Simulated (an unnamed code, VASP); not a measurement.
# Cross-check of Ta (100) between VASP and the unnamed code

One calculation is typed for both programs; each brings its own data sets. How far apart do they land? Of the first pair: The cell is taken from a series of runs on this material, whose earlier steps may have relaxed, scaled, displaced or heated it; both programs get it as it stands.

Calculated with the unnamed code; plane waves, with VASP 6.6.1 beside it; PBE.

## 1. The structure

The cell holds 9 atoms: 9 Ta. Its edges and angles: a = 3.310 Å, b = 3.310 Å, c = 27.240 Å, α = 90.0°, β = 90.0°, γ = 90.0°. Vacuum lies along c.

## 2. VASP: single point, PBE, pair 1

A single point takes one fixed geometry, so differences don't come from the geometry; what else differs is listed under the comparison.

Lines of VASP's logs that name or quote its potential files are left out.

INCAR

```
SYSTEM = Ta
PREC = Accurate
ENCUT = 400
EDIFF = 1E-06
NELM = 120
ISMEAR = -1
SIGMA = 0.1
LREAL = .FALSE.
ALGO = Normal
GGA = PE
NBANDS = 61
LASPH = .TRUE.
LORBIT = 11
LWAVE = .FALSE.
LCHARG = .FALSE.
ISIF = 2
LDIPOL = .TRUE.
IDIPOL = 3
DIPOL = 0.5 0.5 0.501
LVHAR = .TRUE.
GGA_COMPAT = .FALSE.
NELMDL = -8
KPAR = 2
```

POSCAR

```
Ta
1.0
    3.3100000000      0.0000000000      0.0000000000
    0.0000000000      3.3100000000      0.0000000000
    0.0000000000      0.0000000000     27.2400000000
Ta
9
Direct
    0.0000000000      0.0000000000      0.2569750367
    0.5000000000      0.5000000000      0.3177312775
    0.0000000000      0.0000000000      0.3784875184
    0.5000000000      0.5000000000      0.4392437592
    0.0000000000      0.0000000000      0.5004354045
    0.5000000000      0.5000000000      0.5608226088
    0.0000000000      0.0000000000      0.6235777454
    0.5000000000      0.5000000000      0.6845525598
    0.0000000000      0.0000000000      0.7380838921
```

KPOINTS

```
Automatic mesh
0
Gamma
10 10 1
0 0 0
```

Potentials, in the order of the species: Ta_pv (PBE family, release 64).

On the command line:

```console
$ mpirun -np 2 vasp_std
```

Numbers of over 12 decimals in the logs are rounded to 6 here.

What it wrote:

```text
[banner, memory and clock lines left out]
running    2 mpi-ranks, on    1 nodes
 distrk:  each k-point on    1 cores,    2 groups
 distr:  one band on    1 cores,    1 groups

 POSCAR found type information on POSCAR Ta
 POSCAR found :  1 types and       9 ions
 LDA part: xc-table for (Slater+PW92), standard interpolation
 POSCAR, INCAR and KPOINTS ok, starting setup
 FFT: planning ... GRIDC
 FFT: planning ... GRID_SOFT
 FFT: planning ... GRID
 WAVECAR not read
 entering main loop
       N       E                     dE             d eps       ncg     rms          rms(c)
DAV:   1     0.821441402276E+03    0.82144E+03   -0.50578E+04  3242   0.126E+03
DAV:   2    -0.718970460738E+02   -0.89334E+03   -0.87032E+03  2920   0.391E+02
DAV:   3    -0.110793978867E+03   -0.38897E+02   -0.37230E+02  3327   0.703E+01
DAV:   4    -0.112378955224E+03   -0.15850E+01   -0.15573E+01  3468   0.127E+01
DAV:   5    -0.112440402906E+03   -0.61448E-01   -0.61192E-01  3484   0.213E+00
DAV:   6    -0.112442559566E+03   -0.21567E-02   -0.21511E-02  3476   0.381E-01
DAV:   7    -0.112442687626E+03   -0.12806E-03   -0.12788E-03  3484   0.744E-02
DAV:   8    -0.112442694964E+03   -0.73380E-05   -0.73302E-05  2964   0.150E-02    0.394E+01
DAV:   9    -0.175070949721E+03   -0.62628E+02   -0.45778E+02  3982   0.711E+01    0.348E+01
DAV:  10    -0.305996686447E+03   -0.13093E+03   -0.35660E+03  3973   0.777E+01    0.417E+01
DAV:  11    -0.148598229455E+03    0.15740E+03   -0.17483E+03  3650   0.732E+01    0.343E+01
DAV:  12    -0.121443002180E+03    0.27155E+02   -0.30731E+02  3395   0.426E+01    0.179E+01
DAV:  13    -0.112281227854E+03    0.91618E+01   -0.72091E+01  3348   0.241E+01    0.124E+01
DAV:  14    -0.106556302349E+03    0.57249E+01   -0.15459E+01  3556   0.122E+01    0.788E+00
[...]
DAV:  32    -0.102928741899E+03   -0.90410E-04   -0.18373E-05  2780   0.204E-02    0.229E-02
DAV:  33    -0.102928793542E+03   -0.51643E-04   -0.54270E-05  2746   0.255E-02    0.951E-03
DAV:  34    -0.102928814943E+03   -0.21401E-04   -0.58720E-06  2452   0.108E-02    0.844E-03
DAV:  35    -0.102928847657E+03   -0.32714E-04   -0.66704E-06  2296   0.115E-02    0.439E-03
DAV:  36    -0.102928867656E+03   -0.19999E-04   -0.22283E-06  1910   0.498E-03    0.336E-03
DAV:  37    -0.102928872306E+03   -0.46499E-05   -0.67895E-07  1775   0.303E-03    0.273E-03
DAV:  38    -0.102928875526E+03   -0.32206E-05   -0.12624E-06  1746   0.407E-03    0.102E-03
DAV:  39    -0.102928875969E+03   -0.44214E-06   -0.21041E-07  1710   0.158E-03
   1 F= -.10292888E+03 E0= -.10277035E+03  d E =-.317060E+00
```

Hardware: 2 MPI ranks of AMD EPYC 7R43 (Zen 3), shared host.

From OUTCAR (step 2):

```text
ion  position               nearest neighbor table
   1  0.000  0.000  0.257-   2 2.87   2 2.87   2 2.87   2 2.87   3 3.31
   2  0.500  0.500  0.318-   1 2.87   1 2.87   1 2.87   1 2.87   3 2.87   3 2.87   3 2.87   3 2.87
                             4 3.31
   3  0.000  0.000  0.378-   4 2.87   4 2.87   4 2.87   4 2.87   2 2.87   2 2.87   2 2.87   2 2.87
                             1 3.31   5 3.32
   4  0.500  0.500  0.439-   3 2.87   3 2.87   3 2.87   3 2.87   5 2.87   5 2.87   5 2.87   5 2.87
                             2 3.31   6 3.31
   5  0.000  0.000  0.500-   6 2.86   6 2.86   6 2.86   6 2.86   4 2.87   4 2.87   4 2.87   4 2.87
                             3 3.32   7 3.35
   6  0.500  0.500  0.561-   5 2.86   5 2.86   5 2.86   5 2.86   7 2.90   7 2.90   7 2.90   7 2.90
                             4 3.31   8 3.37
   7  0.000  0.000  0.624-   8 2.87   8 2.87   8 2.87   8 2.87   6 2.90   6 2.90   6 2.90   6 2.90
                             9 3.12   5 3.35
   8  0.500  0.500  0.685-   9 2.76   9 2.76   9 2.76   9 2.76   7 2.87   7 2.87   7 2.87   7 2.87
                             6 3.37
   9  0.000  0.000  0.738-   8 2.76   8 2.76   8 2.76   8 2.76   7 3.12

  LATTYP: Found a simple tetragonal cell.
 ALAT       =     3.3100000000
 C/A-ratio  =     8.2296072508

 Subroutine GETGRP returns: Found  8 space group operations
 (whereof  8 operations were pure point group operations)

The static configuration has the point symmetry C_4v.

 Found     21 irreducible k-points:

   k-points           NKPTS =     21   k-points in BZ     NKDIM =     21   number of bands    NBANDS=     61

   dimension x,y,z NGX =    24 NGY =   24 NGZ =  180
   dimension x,y,z NGXF=    48 NGYF=   48 NGZF=  360

   ENCUT  =  400.0 eV  29.40 Ry    5.42 a.u.   5.40  5.40 44.42*2*pi/ulx,y,z

   NELECT =      99.0000    total number of electrons

 k-points in reciprocal lattice and weights: Automatic mesh
   0.00000000  0.00000000  0.00000000       0.010
   0.10000000  0.00000000  0.00000000       0.040
   0.20000000  0.00000000  0.00000000       0.040
   0.30000000  0.00000000  0.00000000       0.040
   0.40000000  0.00000000  0.00000000       0.040
   0.50000000  0.00000000  0.00000000       0.020
   0.10000000  0.10000000  0.00000000       0.040
   0.20000000  0.10000000  0.00000000       0.080
   0.30000000  0.10000000  0.00000000       0.080
[...]
0.50000000  0.40000000  0.00000000       0.040
   0.50000000  0.50000000  0.00000000       0.010

 dipolmoment           0.000000      0.000000     -0.011585 electrons x Angstroem

 average (electrostatic) potential at core
       1 -41.7769       2 -40.7368       3 -40.5954       4 -40.5447       5 -40.4744
       6 -40.5811       7 -40.7183       8 -40.4976       9 -41.4798

 E-fermi :   1.4270

 k-point     1 :       0.0000    0.0000    0.0000
  band No.  band energies     occupation
    ...
     39      -1.4753      2.00000
     40      -0.6944      2.00000
     41       0.3469      1.99996
     42       1.3571      1.33590
     43       1.4117      1.07675
     44       1.5617      0.41272
     45       1.9368      0.01215
     46       1.9368      0.01215
     47       2.0210      0.00525
     48       2.0338      0.00462
    ...

 k-point     2 :       0.1000    0.0000    0.0000
  band No.  band energies     occupation
    ...
     41       0.2968      1.99998
     42       1.1533      1.87842
     43       1.2815      1.62154
     44       1.3859      1.20293
     45       1.4783      0.74904
     46       1.6239      0.24507
     47       1.7523      0.07446
     48       1.7856      0.05393
     49       1.8249      0.03673
     50       2.0025      0.00632
    ...

 k-point     3 :       0.2000    0.0000    0.0000
  band No.  band energies     occupation
    ...
     44       1.0386      1.95971
     45       1.0537      1.95329
     46       1.1182      1.91280
     47       1.3058      1.54143
     48       1.3306      1.44808
     49       1.6274      0.23757
     50       1.6852      0.14061
     51       1.9100      0.01585
     52       1.9218      0.01411
     53       2.4711      0.00006
    ...

  Total       -3.2421019     -3.2421019     -1.6796009      0.0000000      0.0000000      0.0000000
  in kB      -17.4050050    -17.4050050     -9.0168242      0.0000000      0.0000000      0.0000000
  external PRESSURE =     -14.6089447 kB  Pullay stress =       0.0000000 kB

  energy-cutoff  :      400.00
  volume of cell :      298.44
      direct lattice vectors                 reciprocal lattice vectors
     3.310000000  0.000000000  0.000000000     0.302114804  0.000000000  0.000000000
     0.000000000  3.310000000  0.000000000     0.000000000  0.302114804  0.000000000
     0.000000000  0.000000000 27.240000000     0.000000000  0.000000000  0.036710720

 POSITION                                       TOTAL-FORCE (eV/Angst)
 -----------------------------------------------------------------------------------
      0.00000      0.00000      7.00000        -0.000000      0.000000      1.269314
      1.65500      1.65500      8.65500        -0.000000      0.000000     -1.194032
      0.00000      0.00000     10.31000        -0.000000      0.000000     -0.424005
      1.65500      1.65500     11.96500        -0.000000     -0.000000      0.336240
      0.00000      0.00000     13.63186         0.000000      0.000000      0.000656
      1.65500      1.65500     15.27681        -0.000000     -0.000000      0.001979
      0.00000      0.00000     16.98626        -0.000000      0.000000     -0.001538
      1.65500      1.65500     18.64721        -0.000000     -0.000000      0.004774
      0.00000      0.00000     20.10541        -0.000000      0.000000      0.006612
 -----------------------------------------------------------------------------------
    total drift:                                0.000000     -0.000000      0.000205

  FREE ENERGIE OF THE ION-ELECTRON SYSTEM (eV)
  ---------------------------------------------------
  free  energy   TOTEN  =      -102.9288759685 eV

  energy  without entropy=     -102.6118157811  energy(sigma->0) =     -102.77034587

 vacuum level on the upper side and lower side of the slab         5.229         5.421

 total charge
# of ion       s       p       d       tot
------------------------------------------
    1        0.372   6.066   2.254   8.691
    2        0.373   6.171   2.359   8.902
    3        0.368   6.172   2.377   8.917
    4        0.369   6.169   2.376   8.914
    5        0.369   6.165   2.391   8.925
    6        0.367   6.168   2.363   8.898
    7        0.365   6.177   2.346   8.887
    8        0.385   6.173   2.460   9.018
    9        0.395   6.080   2.340   8.814
--------------------------------------------------
tot          3.361  55.339  21.266  79.966

[... 3 further parts left out ...]
```

## 3. The unnamed code: single point, PBE, pair 1

The unnamed code runs on its default PAW (the set named soft_2) files.

The same cell, functional, mesh and smearing now go to the unnamed code, which takes its cutoff from its data sets.

input.yaml

```yaml
crystal:
  lattice:
    - [3.31, 0.0, 0.0]
    - [0.0, 3.31, 0.0]
    - [0.0, 0.0, 27.24]
  atoms:
    - { symbol: Ta, position: [0.0, 0.0, 0.2569750367] }
    - { symbol: Ta, position: [0.5, 0.5, 0.3177312775] }
    - { symbol: Ta, position: [0.0, 0.0, 0.3784875184] }
    - { symbol: Ta, position: [0.5, 0.5, 0.4392437592] }
    - { symbol: Ta, position: [0.0, 0.0, 0.5004354045] }
    - { symbol: Ta, position: [0.5, 0.5, 0.5608226088] }
    - { symbol: Ta, position: [0.0, 0.0, 0.6235777454] }
    - { symbol: Ta, position: [0.5, 0.5, 0.6845525598] }
    - { symbol: Ta, position: [0.0, 0.0, 0.7380838921] }
kpoints:
  mp_grid: { grid: [10, 10, 1] }
hamiltonian:
  xc: pbe
scf:
  occupations: { method: fermi_dirac, width: 0.1 }
efield:
  axis: 3
  dipole_correction: true
  ramp_width: 0.05
output:
  forces: true
  write_potential: true
  write_density: true
  volumetric_format: npy
  elf: true
```

On the command line:

```console
$ dft run input.yaml --threads 4 --pin off --max-ram 8192MiB --backend cpu --events-out ev --progress --plain --runs-dir out
```

What it wrote:

```text
Engine: dft, aarch64-unknown-linux-gnu
Pseudopotentials: kind: paw
Pseudopotential: Ta, paw, valence charge 13, recommended cutoff 420 eV (normal), Ta.paw
Functional definition: PBE
  parameter kappa = 0.804
  parameter beta = 0.066725
  exchange = pbe_x(kappa = kappa, mu = beta*pi^2/3)
  correlation = pbe_c(beta = beta)
Crystal: 9 atoms, lattice volume = 298.444 Å³
Basis set: ecut = 420 eV, 5899 PW (Γ), exchange–correlation on 48×48×384 points (8 copies of the dense FFT grid, shifted against one another)
Bands: 71, of which v1, the nominal top of the filled ones, is band 59 counted from 1 (58 counted from 0)
Symmetry: 8 space group operations
Space group: P4mm (ITA 99), of the structure as read, at distance tolerance 6.7e-5 Å
k-points: 21 of 100
Non-local potential: Ta, projectors of the file, l = 0: 3, l = 1: 2, l = 2: 2, l = 3: 1
PAW form: soft (Blöchl's): semilocal exchange-correlation on the pseudo side does not see the compensation charge
PAW one-centre angular grid: Ta, 590 points (default); XC on 64 Gauss nodes
Initial density: superposition of atomic densities (neutral atoms: chi_scale 0, normalization atom), corrected by the library's trained network
Initial wavefunctions: pseudopotential atomic-orbital guess
Functional: x = pbe(κ = 0.804, μ = 0.219515), c = pbe(β = 0.066725)
SCF iter   1: F=—  HF=-89387.163138 eV  |F-HF|=—  |Δ(HF+E_count)|=         —  Δρ=1.20e-2  dr2=1.72e1  ethr=1.77e-3  p=-0.010 e·Å  D=-5.86e-3 V/Å  ΔV_dip=0.16 eV  dr2_dipole=1.29e-1  V_vac-E_F(+/−)=4.50/4.33 eV  ⟨swp⟩=8.4  Hψ=6932  notcnv=0
efield: sawtooth ramp at fractional position 0.9725 (placed from the atoms, in the widest stretch of the axis that holds none; the zero of the levels goes with the place), width 0.0500; the density the first Hamiltonian is built on has a dipole p = -0.010 e·Å; the dipole correction subtracts the counter field D = -5.86e-3 V/Å, which shifts the + side's vacuum level by +0.16 eV against the − side's; the planar-averaged density in the ramp window peaks in size at 1.2e-4 e/Å³
preconditioner: auto → LDOS  [metal: Δε(μ)=0.028 eV  Ē_g=3.848 eV  σ=0.100 eV  W_gap=0.07  n_scr=64 (ndim 8)  ℏωp=14.4 eV  f_vac=0.387  D(μ)=8.60/eV (n_scr^D=62)  β→1.0]
SCF iter   2: F=—  HF=-89386.946493 eV  |F-HF|=—  |Δ(HF+E_count)|=   2.17e-1  Δρ=7.67e-3  dr2=3.08e0  ethr=1.77e-3  p=0.033 e·Å  D=2.03e-2 V/Å  ΔV_dip=-0.55 eV  dr2_dipole=2.31e-1  V_vac-E_F(+/−)=3.31/3.86 eV  ⟨swp⟩=4.1  Hψ=2498  notcnv=0  defer=2
SCF iter   3: F=—  HF=-89386.853219 eV  |F-HF|=—  |Δ(HF+E_count)|=   9.33e-2  Δρ=1.20e-3  dr2=6.66e-2  ethr=1.77e-3  p=0.010 e·Å  D=6.07e-3 V/Å  ΔV_dip=-0.17 eV  dr2_dipole=1.21e-2  V_vac-E_F(+/−)=3.80/3.97 eV  ⟨swp⟩=3.0  Hψ=1910  notcnv=0  defer=2
SCF iter   4: F=—  HF=-89386.853903 eV  |F-HF|=—  |Δ(HF+E_count)|=   6.85e-4  Δρ=3.49e-4  dr2=9.39e-4  ethr=5.69e-5  p=0.013 e·Å  D=7.78e-3 V/Å  ΔV_dip=-0.21 eV  dr2_dipole=1.32e-4  V_vac-E_F(+/−)=3.76/3.97 eV  ⟨swp⟩=1.8  Hψ=1721  notcnv=0  defer=2
SCF iter   5: F=—  HF=-89386.853934 eV  |F-HF|=—  |Δ(HF+E_count)|=   3.07e-5  Δρ=1.50e-4  dr2=5.09e-4  ethr=8.03e-7  p=0.012 e·Å  D=7.34e-3 V/Å  ΔV_dip=-0.20 eV  dr2_dipole=3.64e-6  V_vac-E_F(+/−)=3.78/3.98 eV  ⟨swp⟩=3.1  Hψ=2780  notcnv=0  defer=2
SCF iter   6: F=—  HF=-89386.853945 eV  |F-HF|=—  |Δ(HF+E_count)|=   1.13e-5  Δρ=6.25e-5  dr2=1.09e-4  ethr=4.35e-7  p=0.012 e·Å  D=7.19e-3 V/Å  ΔV_dip=-0.20 eV  dr2_dipole=1.78e-9  V_vac-E_F(+/−)=3.79/3.99 eV  ⟨swp⟩=1.3  Hψ=1519  notcnv=0  defer=2
SCF iter   7: F=—  HF=-89386.853944 eV  |F-HF|=—  |Δ(HF+E_count)|=   7.18e-7  Δρ=1.27e-5  dr2=2.50e-6  ethr=9.29e-8  p=0.012 e·Å  D=7.05e-3 V/Å  ΔV_dip=-0.19 eV  dr2_dipole=1.07e-6  V_vac-E_F(+/−)=3.80/3.99 eV  ⟨swp⟩=1.7  Hψ=1664  notcnv=0  defer=2
SCF iter   8: F=—  HF=-89386.854284 eV  |F-HF|=—  |Δ(HF+E_count)|=   3.39e-4  Δρ=4.77e-6  dr2=2.17e-7  ethr=2.13e-9  p=0.012 e·Å  D=7.05e-3 V/Å  ΔV_dip=-0.19 eV  dr2_dipole=7.05e-8  V_vac-E_F(+/−)=3.80/3.99 eV  ⟨swp⟩=2.4  Hψ=2306  notcnv=0  defer=2
SCF iter   9: F=-89386.854284 eV  HF=-89386.854284 eV  |F-HF|=1.41e-8  |Δ(HF+E_count)|=  3.06e-10  Δρ=1.41e-6  dr2=2.36e-8  ethr=8.55e-11  p=0.012 e·Å  D=7.05e-3 V/Å  ΔV_dip=-0.19 eV  dr2_dipole=6.47e-9  V_vac-E_F(+/−)=3.80/3.99 eV  ⟨swp⟩=18.4  Hψ=12825  notcnv=0
WARN: efield: at this solve's end the planar-averaged density reaches 1.16e-5 e/Å³ inside the ramp window [0.9358, 0.0592] (bound 1e-5 e/Å³); the window's nearer edge stands 5.39 Å from this solve's nearest atom along the axis. Its work functions, free energy, forces, stress, dipole, levels and responses can be off, and this figure does not tell by how much. A short vacuum, a low `basis.ecutwfc` or `basis.ecutrho_ratio` and negative occupations (`scf.occupations.method`) can put density there. See the manual's quickstart, § The vacuum guard
SCF 1 converged in 9 iterations: F = -89386.854284 eV  dr2 = 2.36e-8
  greatest PAW one-centre occupation: 1.000 electrons in one spin orbital (limit 2), on the Ta atom at site 7 (counted from 0), in its partial waves of l = 0
WARN: The output density's exchange-correlation potential varies sharply where the density is thin. Do not read a vacuum level from v_tot or v_xc, or from such a field of the output density. On a cell that repeats whose density bears no net charge and no dipole along the vacuum's axis use v_es (v_loc + v_h of the components); under efield.dipole_correction with no amplitude use v_es + v_field, which holds any externa [...]
SCF converged after 9 iterations
Free energy (F): -89386.854284 eV
Harris-Foulkes:  -89386.854284 eV  (|F-HF|=1.41e-8)
Internal energy: -89386.537221 eV  (E = F + TS)
E sigma→0 (E₀):  -89386.695752 eV
Entropy (-TS):   -0.317063 eV (-35.229 meV/atom)
Fermi energy:    8.574515 eV
Dipole field:    D = 0.006962 V/Å  (p = 0.011482 e·Å, saw-weighted, corrected)
Work function:   Φ+ = 3.8033 eV   Φ− = 3.9930 eV
Levels:          The Fermi level and band energies are counted from a zero that moves with the ramp; work functions are not
Vacuum region:   at the solve's end the planar-averaged density reaches 1.16e-5 e/Å³ inside the ramp window [0.9358, 0.0592] (bound 1e-5 e/Å³)
--- Per-component energies (eV) ---
  E_band       = -2130.739846
  E_kinetic    = 3282.842748
  E_local      = -111490.707187  (includes V_loc(G=0)·N_el)
  E_nonlocal   = 133.055177
  E_hartree    = 54393.591834
  E_xc         = -1960.045545
  E_vxc        = -1828.254608  (∫ρ·V_xc dr)
  E_paw        = -75568.475819  (= ΣΔE_a)
  E_vpaw       = -1014.833959  (= ΣTr[D̂ρ^β])
  E_aug_tail   = 0.001260  (compensation charges beyond the density's cutoff)
  E_efield     = 0.000040  (sawtooth field / dipole correction)
  E_vefield    = -0.054511  (∫n·V_field dr)
  E_ewald      = 41823.200271
  E_smearing   = -0.317063  (= −TS)
  E_closure    = 0.000000  (closes the sum)
  Σ components = -89386.854284   (vs F -89386.854284, Δ=0.00e0)
--- Forces (eV/Å), atoms counted from 1 ---
  atom   1  Ta     0.00000000     0.00000000     1.26995647
  atom   2  Ta    -0.00000000     0.00000000    -1.18336040
  atom   3  Ta    -0.00000000     0.00000000    -0.42295015
  atom   4  Ta    -0.00000000     0.00000000     0.33636302
  atom   5  Ta    -0.00000000     0.00000000     0.00022000
  atom   6  Ta     0.00000000     0.00000000     0.00068039
  atom   7  Ta     0.00000000     0.00000000    -0.00077781
  atom   8  Ta     0.00000000     0.00000000     0.00070320
  atom   9  Ta     0.00000000     0.00000000    -0.00078414
  max |Σ_I F_I| component: 5.06e-5 eV/Å
--- Band table (eV; the first three rows and the last of 21) ---
  k-point 0: bands = [... 55 lower, 9.1681, 9.1814, 9.1814, 9.2508, 9.2508, 9.3610, 9.3610, 9.4457, ... 8 higher]
  k-point 1: bands = [... 55 lower, 8.9001, 8.9332, 8.9729, 9.1501, 9.2912, 9.2968, 9.3726, 9.5231, ... 8 higher]
  k-point 2: bands = [... 55 lower, 8.4540, 8.4785, 8.7753, 8.8335, 9.0580, 9.0696, 9.6188, 9.6684, ... 8 higher]
  k-point 20: bands = [... 55 lower, 7.9042, 7.9042, 8.6616, 8.6616, 9.5552, 9.5552, 10.7710, 10.7710, ... 8 higher]
```

It took 13 s on 4 threads of Arm Neoverse V2, shared host; peak memory 0.88 GiB.

In the SCF lines HF is the Harris–Foulkes energy and dr2 the Hartree energy of the density residual, in eV; the loop may stop once dr2 is under the threshold and the program's other checks hold. Hψ counts applications of the Hamiltonian.

## 4. Differences

Known differences besides the potentials themselves: the data sets hold 117 valence electrons in the unnamed code (on its default PAW (the set named soft_2) files) and 99 in VASP; the cutoff is 420 eV in the unnamed code and 400 eV in VASP. Total energies have different zeros and are not compared.

Both answers:

| quantity | unnamed code | VASP | difference |
| --- | --- | --- | --- |
| work function, lower of the two faces (eV) | 3.80 | 3.80 | 0.00 |
| work function, higher of the two faces (eV) | 3.99 | 3.99 | 0.00 |

Forces (eV/Å; atoms numbered as in POSCAR):

| atom | unnamed code x, y, z | VASP x, y, z |
| --- | --- | --- |
| Ta1 | 0.000, 0.000, 1.270 | 0.000, 0.000, 1.269 |
| Ta2 | 0.000, 0.000, -1.183 | 0.000, 0.000, -1.194 |
| Ta3 | 0.000, 0.000, -0.423 | 0.000, 0.000, -0.424 |
| Ta4 | 0.000, 0.000, 0.336 | 0.000, 0.000, 0.336 |
| Ta5 | 0.000, 0.000, 0.000 | 0.000, 0.000, 0.001 |
| Ta6 | 0.000, 0.000, 0.001 | 0.000, 0.000, 0.002 |
| Ta7 | 0.000, 0.000, -0.001 | 0.000, 0.000, -0.002 |
| Ta8 | 0.000, 0.000, 0.001 | 0.000, 0.000, 0.005 |
| Ta9 | 0.000, 0.000, -0.001 | 0.000, 0.000, 0.007 |

The forces differ by 2.6 meV/Å r.m.s., which is 0.8 % of the r.m.s. force of 0.351 eV/Å (both taken over all components). Where the cell holds vacuum, a pressure given here is an average over it and none of the material.

[end of part 1 of 2]

[Lines on the potential files, build, host, timing and source positions are cut from VASP's logs without a mark.]

[Logs are printed without paths, hosts, clocks, repeated set-up lines and the standing remarks that a program may print on its own settings, such as how far it seeks lower states.]

[Hosts, paths, dates, database ids (printed as entryN), source tags and the programs' standing remarks are cut or masked in the printed files.]

[VASP runs that did not converge can be left out without a line of their own.]
